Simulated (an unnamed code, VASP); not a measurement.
# Cross-check of SnTe between VASP and the unnamed code

Aim: how closely do two programs agree when they are given the same cell, functional and k mesh? The cell is taken from a series of runs on this material, whose earlier steps may have relaxed, scaled, displaced or heated it; both programs get it as it stands.

Calculated with the unnamed code; plane waves, with VASP 6.6.1 beside it; HSE06, spin-orbit coupling.

## Step 1: The starting structure

The cell holds 4 atoms: 2 Sn and 2 Te. Cell: a = 4.560 Å, b = 4.560 Å, c = 29.417 Å, α = 90.0°, β = 90.0°, γ = 90.0°. Vacuum lies along c.

Structure file:

```
Sn Te
1.0
     4.55981    0.00000    0.00000
     0.00000    4.55996    0.00000
     0.00000    0.00000   29.41682
Sn Te
2 2
Direct
  0.05526 0.00000 0.36828
  0.55526 0.50000 0.27761
  0.54474 0.50000 0.37665
  0.04474 0.00000 0.26924
```

## Step 2: VASP: single point, HSE06, spin-orbit coupling

With cell and atoms fixed, the geometry can't cause a difference; cores, projectors, grids and the points listed under the comparison can.

Lines of VASP's logs that name or quote its potential files are left out.

The run reads the wave functions of an earlier VASP run, which isn't shown here.

INCAR

```
SYSTEM = SnTe
PREC = Accurate
ENCUT = 400
EDIFF = 1E-06
NELM = 100
ISMEAR = -1
SIGMA = 0.02
LREAL = .FALSE.
ALGO = Normal
LHFCALC = .TRUE.
AEXX = 0.25
GGA = PE
HFSCREEN = 0.208
LASPH = .TRUE.
LNONCOLLINEAR = .TRUE.
MAGMOM = 0 0 0 0 0 0 0 0 0 0 0 0
NBANDS = 52
GGA_COMPAT = .FALSE.
LSORBIT = .TRUE.
PRECFOCK = Fast
LORBIT = 11
LWAVE = .FALSE.
LCHARG = .FALSE.
KPAR = 2
NCORE = 8
ISIF = 2
LDIPOL = .TRUE.
IDIPOL = 3
DIPOL = 0.5 0.5 0.323
LVHAR = .TRUE.
```

POSCAR

```
SnTe
1.0
    4.5598147535      0.0000000000      0.0000000000
    0.0000000000      4.5599599449      0.0000000000
    0.0000000000      0.0000000000     29.4168237988
Sn Te
2 2
Direct
    0.0552566641      0.0000000000      0.3682817467
    0.5552566641      0.5000000000      0.2776071545
    0.5447433359      0.5000000000      0.3766520058
    0.0447433359      0.0000000000      0.2692368954
```

KPOINTS

```
Automatic mesh
0
Gamma
4 4 1
0 0 0
```

The projector-augmented-wave data sets are Sn_d and Te (PBE family, release 64).

Started as:

```console
mpirun -np 16 vasp_ncl
```

Numbers of over 12 decimals in the logs are rounded to 6 here.

Log:

```text
[banner, memory and clock lines left out]
running   16 mpi-ranks, on    1 nodes
 distrk:  each k-point on    8 cores,    2 groups
 distr:  one band on    8 cores,    1 groups

 POSCAR found type information on POSCAR SnTe
 POSCAR found :  2 types and       4 ions
 LDA part: xc-table for (Slater+PW92), standard interpolation
 found WAVECAR, reading the header
 POSCAR, INCAR and KPOINTS ok, starting setup
 FFT: planning ... GRIDC
 FFT: planning ... GRID_SOFT
 FFT: planning ... GRID
 reading WAVECAR
 the WAVECAR file was read successfully
 initial charge from wavefunction
 entering main loop
       N       E                     dE             d eps       ncg     rms          rms(c)
DAV:   1    -0.180816682092E+02   -0.18082E+02   -0.21311E+00  1352   0.993E+00    0.139E+01
DAV:   2    -0.180977285348E+02   -0.16060E-01   -0.84510E-02  1648   0.179E+00    0.913E+00
DAV:   3    -0.180948539061E+02    0.28746E-02   -0.64780E-03  1776   0.498E-01    0.579E+00
DAV:   4    -0.180945352915E+02    0.31861E-03   -0.17992E-03  1540   0.244E-01    0.354E+00
DAV:   5    -0.180945512378E+02   -0.15946E-04   -0.24896E-04  1484   0.116E-01    0.213E+00
DAV:   6    -0.180945530000E+02   -0.17622E-05   -0.41039E-05  1380   0.517E-02    0.128E+00
DAV:   7    -0.180945733821E+02   -0.20382E-04   -0.23119E-05  1320   0.265E-02    0.768E-01
DAV:   8    -0.180945991855E+02   -0.25803E-04   -0.76031E-06  1124   0.129E-02    0.463E-01
DAV:   9    -0.180946205742E+02   -0.21389E-04   -0.23427E-06  1140   0.825E-03    0.281E-01
DAV:  10    -0.180946368693E+02   -0.16295E-04   -0.10739E-06  1020   0.608E-03    0.170E-01
DAV:  11    -0.180946513335E+02   -0.14464E-04   -0.70374E-07   992   0.436E-03    0.104E-01
DAV:  12    -0.180946617758E+02   -0.10442E-04   -0.45711E-07   988   0.339E-03    0.631E-02
DAV:  13    -0.180946708089E+02   -0.90331E-05   -0.34865E-07   940   0.257E-03    0.386E-02
DAV:  14    -0.180946778797E+02   -0.70708E-05   -0.28749E-07   908   0.208E-03    0.238E-02
[...]
DAV:  20    -0.180947027853E+02   -0.27676E-05   -0.93698E-08   888   0.899E-04    0.211E-03
DAV:  21    -0.180947049953E+02   -0.22100E-05   -0.74221E-08   844   0.801E-04    0.166E-03
DAV:  22    -0.180947070409E+02   -0.20457E-05   -0.70870E-08   868   0.741E-04    0.139E-03
DAV:  23    -0.180947086698E+02   -0.16289E-05   -0.54010E-08   868   0.659E-04    0.120E-03
DAV:  24    -0.180947101925E+02   -0.15227E-05   -0.50081E-08   860   0.613E-04    0.108E-03
DAV:  25    -0.180947114152E+02   -0.12227E-05   -0.39833E-08   852   0.546E-04    0.987E-04
DAV:  26    -0.180947125312E+02   -0.11160E-05   -0.34057E-08   860   0.507E-04    0.915E-04
DAV:  27    -0.180947134601E+02   -0.92889E-06   -0.28902E-08   844   0.461E-04
   1 F= -.18094713E+02 E0= -.18094713E+02  d E =-.270244E-12  mag=    -0.0000     0.0000     0.0000
```

Hardware: 16 MPI ranks of Intel Xeon Platinum 8488C (Sapphire Rapids), shared host.

From OUTCAR (step 2):

```text
ion  position               nearest neighbor table
   1  0.055  0.000  0.368-   4 2.91   3 3.20   3 3.20   3 3.27   3 3.27
   2  0.555  0.500  0.278-   3 2.91   4 3.20   4 3.20   4 3.27   4 3.27
   3  0.545  0.500  0.377-   2 2.91   1 3.20   1 3.20   1 3.27   1 3.27
   4  0.045  0.000  0.269-   1 2.91   2 3.20   2 3.20   2 3.27   2 3.27

  LATTYP: Found a simple orthorhombic cell.
 ALAT       =     4.5598147535
 B/A-ratio  =     1.0000318415
 C/A-ratio  =     6.4513199305

 Subroutine GETGRP returns: Found  4 space group operations
 (whereof  2 operations were pure point group operations)

The static configuration has the point symmetry C_1h.
 The point group associated with its full space group is C_2v.

 Found     12 irreducible k-points:

   k-points           NKPTS =     12   k-points in BZ     NKDIM =     16   number of bands    NBANDS=     52

   dimension x,y,z NGX =    30 NGY =   30 NGZ =  192
   dimension x,y,z NGXF=    60 NGYF=   60 NGZF=  384

   ENCUT  =  400.0 eV  29.40 Ry    5.42 a.u.   7.44  7.44 47.97*2*pi/ulx,y,z

   NELECT =      40.0000    total number of electrons

 k-points in reciprocal lattice and weights: Automatic mesh
   0.00000000  0.00000000  0.00000000       0.062
   0.25000000  0.00000000  0.00000000       0.062
  -0.25000000  0.00000000  0.00000000       0.062
   0.50000000  0.00000000  0.00000000       0.062
   0.00000000  0.25000000  0.00000000       0.125
   0.25000000  0.25000000  0.00000000       0.125
  -0.25000000 -0.25000000  0.00000000       0.125
   0.50000000  0.25000000  0.00000000       0.125
   0.00000000  0.50000000  0.00000000       0.062
   0.25000000  0.50000000  0.00000000       0.062
  -0.25000000  0.50000000  0.00000000       0.062
   0.50000000  0.50000000  0.00000000       0.062

  exchange ACFDT corr.  =         0.00000000  see jH, gK, PRB 81, 115126

 dipolmoment           0.000000      0.000000      0.000001 electrons x Angstroem

 average (electrostatic) potential at core
       1-103.1618       2-103.1618       3 -92.3418       4 -92.3418

 E-fermi :  -1.9897

 k-point     1 :       0.0000    0.0000    0.0000
  band No.  band energies     occupation
    ...
     36      -4.6778      1.00000
     37      -4.0367      1.00000
     38      -4.0367      1.00000
     39      -3.3203      1.00000
     40      -3.3203      1.00000
     41      -0.3717      0.00000
     42      -0.3717      0.00000
     43       1.1377      0.00000
     44       1.1377      0.00000
     45       1.7673      0.00000
    ...

 k-point     2 :       0.2500    0.0000    0.0000
  band No.  band energies     occupation
    ...
     36      -4.0835      1.00000
     37      -3.4749      1.00000
     38      -3.4749      1.00000
     39      -2.8623      1.00000
     40      -2.8623      1.00000
     41      -0.5149      0.00000
     42      -0.5149      0.00000
     43       0.0114      0.00000
     44       0.0114      0.00000
     45       0.3019      0.00000
    ...

 k-point     3 :      -0.2500    0.0000    0.0000
  band No.  band energies     occupation
    ...
     36      -4.0835      1.00000
     37      -3.4749      1.00000
     38      -3.4749      1.00000
     39      -2.8623      1.00000
     40      -2.8623      1.00000
     41      -0.5149      0.00000
     42      -0.5149      0.00000
     43       0.0114      0.00000
     44       0.0114      0.00000
     45       0.3019      0.00000
    ...

  Total       -0.7838682     -0.8124014     -1.1923034      0.0000000      0.0000000      0.0000000
  in kB       -2.0532869     -2.1280275     -3.1231538      0.0000000      0.0000000      0.0000000
  external PRESSURE =      -2.4348227 kB  Pullay stress =       0.0000000 kB

  energy-cutoff  :      400.00
  volume of cell :      611.65
      direct lattice vectors                 reciprocal lattice vectors
     4.559814754  0.000000000  0.000000000     0.219307155  0.000000000  0.000000000
     0.000000000  4.559959945  0.000000000     0.000000000  0.219300172  0.000000000
     0.000000000  0.000000000 29.416823799     0.000000000  0.000000000  0.033994153

 POSITION                                       TOTAL-FORCE (eV/Angst)
 -----------------------------------------------------------------------------------
      0.25196      0.00000     10.83368         0.036880      0.000000     -0.175166
      2.53187      2.27998      8.16632         0.036880      0.000000      0.175166
      2.48393      2.27998     11.07991        -0.036880      0.000000     -0.216413
      0.20402      0.00000      7.92009        -0.036880      0.000000      0.216413
 -----------------------------------------------------------------------------------
    total drift:                               -0.003205     -0.000000      0.000091

  FREE ENERGIE OF THE ION-ELECTRON SYSTEM (eV)
  ---------------------------------------------------
  free  energy   TOTEN  =       -18.0947134601 eV

  energy  without entropy=      -18.0947134601  energy(sigma->0) =      -18.09471346

 vacuum level on the upper side and lower side of the slab         2.179         2.179

 Spin-Orbit-Coupling matrix elements
 Ion:    1  E_soc:     -0.0843781
 Ion:    2  E_soc:     -0.0843781
 Ion:    3  E_soc:     -0.1901115
 Ion:    4  E_soc:     -0.1901115

 total charge
# of ion       s       p       d       tot
------------------------------------------
    1        1.402   0.714   9.979  12.094
    2        1.402   0.714   9.979  12.094
    3        1.345   2.106   0.023   3.473
    4        1.345   2.106   0.023   3.473
--------------------------------------------------
tot          5.492   5.639  20.003  31.135

 magnetization (x)
# of ion       s       p       d       tot
------------------------------------------
    1        0.000   0.000   0.000   0.000
    2        0.000   0.000   0.000   0.000
    3        0.000   0.000   0.000   0.000
    4        0.000   0.000   0.000   0.000
--------------------------------------------------
tot          0.000   0.000   0.000   0.000

 magnetization (y)
# of ion       s       p       d       tot
------------------------------------------
    1       -0.000  -0.000  -0.000  -0.000
    2        0.000   0.000   0.000   0.000
    3       -0.000  -0.000   0.000  -0.000
    4        0.000   0.000  -0.000   0.000
--------------------------------------------------
tot          0.000   0.000   0.000   0.000

 magnetization (z)
# of ion       s       p       d       tot
------------------------------------------
    1        0.000   0.000   0.000   0.000
    2        0.000   0.000   0.000   0.000
    3        0.000   0.000   0.000   0.000
    4        0.000   0.000   0.000   0.000
--------------------------------------------------
tot          0.000   0.000   0.000   0.000

[... 3 further parts left out ...]
```

The k-mesh is coarse for exact exchange; levels may shift by about 0.1 eV on a finer one.

(Part 1 of 2 ends here.)

[Lines on the potential files, build, host, timing and source positions are cut from VASP's logs without a mark.]

[Logs are printed without paths, hosts, clocks, repeated set-up lines and the standing remarks that a program may print on its own settings, such as how far it seeks lower states.]

[Hosts, paths, dates, database ids (printed as entryN), source tags and the programs' standing remarks are cut or masked in the printed files.]

[VASP runs that did not converge can be left out without a line of their own.]
